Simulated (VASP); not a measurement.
Output of a VASP run:

File OUTCAR:
```
 ion  position               nearest neighbor table
   1  0.000  0.000  0.000-   2 2.53   3 2.53   3 2.53   2 2.53   3 2.53   2 2.53
   2  0.333  0.667  0.187-   1 2.53   1 2.53   1 2.53
   3  0.667  0.333  0.813-   1 2.53   1 2.53   1 2.53
  LATTYP: Found a hexagonal cell.
 ALAT       =     3.6350323957
 C/A-ratio  =     2.0884266465
 Subroutine PRICEL returns:
 Original cell was already a primitive cell.
 Subroutine GETGRP returns: Found 12 space group operations
The static configuration has the point symmetry D_3d.
The dynamic configuration has the point symmetry D_3d.
 Subroutine INISYM returns: Found 12 space group operations
 Subroutine IBZKPT returns following result:
 Found     20 irreducible k-points:

 Following reciprocal coordinates:
            Coordinates               Weight
  0.000000  0.000000  0.000000      1.000000
  0.142857  0.000000  0.000000      6.000000
  0.285714  0.000000  0.000000      6.000000
  0.428571  0.000000  0.000000      6.000000
  0.142857  0.142857  0.000000      6.000000
  0.285714  0.142857  0.000000     12.000000
  0.428571  0.142857  0.000000      6.000000
  0.285714  0.285714  0.000000      6.000000
  0.000000  0.000000  0.333333      2.000000
  0.142857  0.000000  0.333333      6.000000
  0.000000  0.142857  0.333333      6.000000
  0.285714  0.000000  0.333333      6.000000
  0.000000  0.285714  0.333333      6.000000
  0.428571  0.000000  0.333333      6.000000
  0.000000  0.428571  0.333333      6.000000
  0.142857  0.142857  0.333333     12.000000
  0.285714  0.142857  0.333333     12.000000
 -0.142857  0.428571  0.333333     12.000000
  0.428571  0.142857  0.333333     12.000000
  0.285714  0.285714  0.333333     12.000000
   k-points           NKPTS =     20   k-points in BZ     NKDIM =     20   number of bands    NBANDS=     16
   number of dos      NEDOS =    301   number of ions     NIONS =      3
   total plane-waves  NPLWV =  43904
   dimension x,y,z NGX =    28 NGY =   28 NGZ =   56
   dimension x,y,z NGXF=    56 NGYF=   56 NGZF=  112
   ions per type =               1   2
   PREC   = accura    normal or accurate (medium, high low for compatibility)
   ISTART =      0    job   : 0-new  1-cont  2-samecut
   ICHARG =      2    charge: 1-file 2-atom 10-const
   ISPIN  =      1    spin polarized calculation?
   LNONCOLLINEAR =      F non collinear calculations
   LSORBIT =      F    spin-orbit coupling
   INIWAV =      1    electr: 0-lowe 1-rand  2-diag
   ENCUT  =  520.0 eV  38.22 Ry    6.18 a.u.   6.76  6.76 14.12*2*pi/ulx,y,z
   NELM   =    100;   NELMIN=  2; NELMDL= -5     # of ELM steps
   EDIFF  = 0.1E-06   stopping-criterion for ELM
   LREAL  =      F    real-space projection
   NLSPLINE    = F    spline interpolate recip. space projectors
   LMAXMIX     =    4 max onsite mixed and CHGCAR
   VOSKOWN=      0    Vosko Wilk Nusair interpolation
   EDIFFG = -.1E-01   stopping-criterion for IOM
   NSW    =     30    number of steps for IOM
   NBLOCK =      1;   KBLOCK =     30    inner block; outer block
   IBRION =      2    ionic relax: 0-MD 1-quasi-New 2-CG
   NFREE  =      1    steps in history (QN), initial steepest desc. (CG)
   ISIF   =      4    stress and relaxation
   ISYM   =      2    0-nonsym 1-usesym 2-fastsym
   TEIN   =    0.0    initial temperature
   TEBEG  =    0.0;   TEEND  =   0.0 temperature during run
   SMASS  =  -3.00    Nose mass-parameter (am)
   PSTRESS=    0.0 pullay stress
   NELECT =      24.0000    total number of electrons
   EFERMI =   0.00;   METHOD = LEGACY
   ISMEAR =     0;   SIGMA  =   0.05  broadening in eV -4-tet -1-fermi 0-gaus
   IALGO  =     38    algorithm
   LDIAG  =      T    sub-space diagonalisation (order eigenvalues)
   IMIX   =      4    mixing-type and parameters
     AMIX     =   0.40;   BMIX     =  1.00
     AMIX_MAG =   1.60;   BMIX_MAG =  1.00
     AMIN     =   0.10
   GGA     = RE    functional components
   VOSKOWN =     0    Vosko Wilk Nusair interpolation
...
```

### OSZICAR
```
...
DAV:   5    -0.205998435775E+02    0.13941E-03   -0.63491E-04   832   0.161E-01    0.717E-02
DAV:   6    -0.205997795368E+02    0.64041E-04   -0.21534E-04   880   0.891E-02    0.287E-02
DAV:   7    -0.205997680716E+02    0.11465E-04   -0.54292E-05   728   0.458E-02    0.743E-03
DAV:   8    -0.205997640229E+02    0.40487E-05   -0.66282E-06   864   0.195E-02    0.266E-03
DAV:   9    -0.205997640910E+02   -0.68087E-07   -0.12464E-06   856   0.778E-03    0.247E-03
DAV:  10    -0.205997641627E+02   -0.71767E-07   -0.67215E-08   496   0.218E-03
   3 F= -.20599764E+02 E0= -.20599764E+02  d E =-.594850E-01
       N       E                     dE             d eps       ncg     rms          rms(c)
DAV:   1    -0.205999607071E+02   -0.19662E-03   -0.51980E-02   640   0.129E+00    0.181E-01
DAV:   2    -0.205999734077E+02   -0.12701E-04   -0.23372E-03   680   0.311E-01    0.741E-02
DAV:   3    -0.205999516990E+02    0.21709E-04   -0.81766E-05   992   0.599E-02    0.487E-02
DAV:   4    -0.205999414018E+02    0.10297E-04   -0.78488E-05   704   0.528E-02    0.124E-02
DAV:   5    -0.205999404744E+02    0.92743E-06   -0.58417E-06   800   0.161E-02    0.656E-03
DAV:   6    -0.205999398958E+02    0.57861E-06   -0.25125E-06   824   0.942E-03    0.256E-03
DAV:   7    -0.205999398393E+02    0.56502E-07   -0.49052E-07   744   0.446E-03
   4 F= -.20599940E+02 E0= -.20599940E+02  d E =-.596607E-01
       N       E                     dE             d eps       ncg     rms          rms(c)
DAV:   1    -0.206541559164E+02   -0.54216E-01   -0.24236E+00   640   0.123E+01    0.127E+00
DAV:   2    -0.206192667387E+02    0.34889E-01   -0.13194E-01   752   0.249E+00    0.625E-01
DAV:   3    -0.206125714505E+02    0.66953E-02   -0.14962E-02   872   0.785E-01    0.284E-01
DAV:   4    -0.206101974334E+02    0.23740E-02   -0.48015E-03   856   0.470E-01    0.109E-01
DAV:   5    -0.206098352886E+02    0.36214E-03   -0.77365E-04   840   0.163E-01    0.491E-02
DAV:   6    -0.206097193729E+02    0.11592E-03   -0.11932E-04   864   0.724E-02    0.198E-02
DAV:   7    -0.206097023058E+02    0.17067E-04   -0.44867E-05   840   0.439E-02    0.125E-02
DAV:   8    -0.206097021140E+02    0.19181E-06   -0.32137E-06   800   0.171E-02    0.547E-03
DAV:   9    -0.206097023808E+02   -0.26677E-06   -0.35225E-06   824   0.117E-02    0.214E-03
DAV:  10    -0.206097024383E+02   -0.57529E-07   -0.19080E-07   640   0.330E-03
   5 F= -.20609702E+02 E0= -.20609702E+02  d E =-.976260E-02
       N       E                     dE             d eps       ncg     rms          rms(c)
DAV:   1    -0.206316197041E+02   -0.21917E-01   -0.10887E+00   640   0.822E+00    0.859E-01
DAV:   2    -0.206158984680E+02    0.15721E-01   -0.58747E-02   752   0.167E+00    0.417E-01
DAV:   3    -0.206128692696E+02    0.30292E-02   -0.68138E-03   872   0.529E-01    0.190E-01
DAV:   4    -0.206118791943E+02    0.99008E-03   -0.21267E-03   864   0.317E-01    0.711E-02
DAV:   5    -0.206117490178E+02    0.13018E-03   -0.32941E-04   824   0.108E-01    0.327E-02
DAV:   6    -0.206117118939E+02    0.37124E-04   -0.47733E-05   856   0.489E-02    0.134E-02
DAV:   7    -0.206117073159E+02    0.45780E-05   -0.19000E-05   808   0.303E-02    0.823E-03
DAV:   8    -0.206117077652E+02   -0.44924E-06   -0.14855E-06   784   0.121E-02    0.371E-03
DAV:   9    -0.206117080237E+02   -0.25849E-06   -0.15647E-06   832   0.804E-03    0.132E-03
DAV:  10    -0.206117080531E+02   -0.29487E-07   -0.80819E-08   432   0.224E-03
   6 F= -.20611708E+02 E0= -.20611708E+02  d E =-.117682E-01
```

**OUTCAR**
```
------------------------ aborting loop because EDIFF is reached ----------------------------------------
  FORCE on cell =-STRESS in cart. coord.  units (eV):
  Direction    XX          YY          ZZ          XY          YZ          ZX
  --------------------------------------------------------------------------------------
  Total        0.1398329      0.1398329      0.1214572     -0.0000000      0.0000000      0.0000000
  in kB        2.5789639      2.5789639      2.2400564     -0.0000000      0.0000000      0.0000000
  external PRESSURE =       2.4659947 kB  Pullay stress =       0.0000000 kB
  volume of cell :       86.87
      direct lattice vectors                 reciprocal lattice vectors
     1.852192437 -3.208091436  0.000000000     0.269950352 -0.155855907 -0.000000000
     1.852192437  3.208091436  0.000000000     0.269950352  0.155855907  0.000000000
    -0.000000000 -0.000000000  7.309907358    -0.000000000  0.000000000  0.136800639
 POSITION                                       TOTAL-FORCE (eV/Angst)
 -----------------------------------------------------------------------------------
      0.00000     -0.00000      0.00000         0.000000      0.000000      0.000000
      1.85219      1.06937      1.44954        -0.000000     -0.000000      0.009602
      1.85219     -1.06937      5.86037        -0.000000      0.000000     -0.009602
 -----------------------------------------------------------------------------------
    total drift:                                0.000000     -0.000000      0.000000
  FREE ENERGIE OF THE ION-ELECTRON SYSTEM (eV)
  ---------------------------------------------------
  free  energy   TOTEN  =       -20.6117080531 eV

  energy  without entropy=      -20.6117080531  energy(sigma->0) =      -20.61170805

 reached required accuracy - stopping structural energy minimisation
```
(Selected blocks of OUTCAR.)

File POSCAR:
```
ZrS2
1
    1.8175161881    -3.1480304039     0.0000000000
    1.8175161881     3.1480304039     0.0000000000
    0.0000000000     0.0000000000     7.5914985162
Zr S
1 2
Direct
  0.0000000000   0.0000000000   0.0000000000
  0.3333330000   0.6666670000   0.1870523942
  0.6666670000   0.3333330000   0.8129476058
```

Question: Write an INCAR and KPOINTS that could have produced this output.

Answer: One answer among several that fit: the input of the run itself, revPBE GGA, plane waves, VASP's PBE PAW potentials (set 64).

### KPOINTS
```
Regular mesh
0
Gamma
 7 7 3
```

### INCAR
```
LMAXMIX = 4   ! l cut-off of mixed one-centre charges
SYSTEM = ZrS2
LCHARG = .FALSE.
ALGO = Normal   ! blocked Davidson
ISMEAR = 0   ! Gaussian
PREC = Accurate
LWAVE = .FALSE.
GGA = RE   ! revPBE
NSW = 30   ! most ionic steps
EDIFF = 1E-7
ENCUT = 520   ! plane-wave cut-off (eV)
NELM = 100   ! most electronic steps
LASPH = .TRUE.   ! aspherical one-centre terms
SIGMA = 0.05
IBRION = 2
ISIF = 4
LREAL = .FALSE.   ! projection in real space or not
EDIFFG = -0.01   ! ionic stop
```

POTCAR, in this order: Zr_sv S (PBE.64 set). Program: vasp_std.

Without a dispersion term in the relaxation, distances and binding between the weakly bound layers, chains or molecules are unreliable, and so is what depends on them.

The compound is ZrS2 in the 1T layered structure. This cell is one point of a volume scan, at 0.94 of the reference volume. Symmetry was kept, so distortions that lower it aren't found.
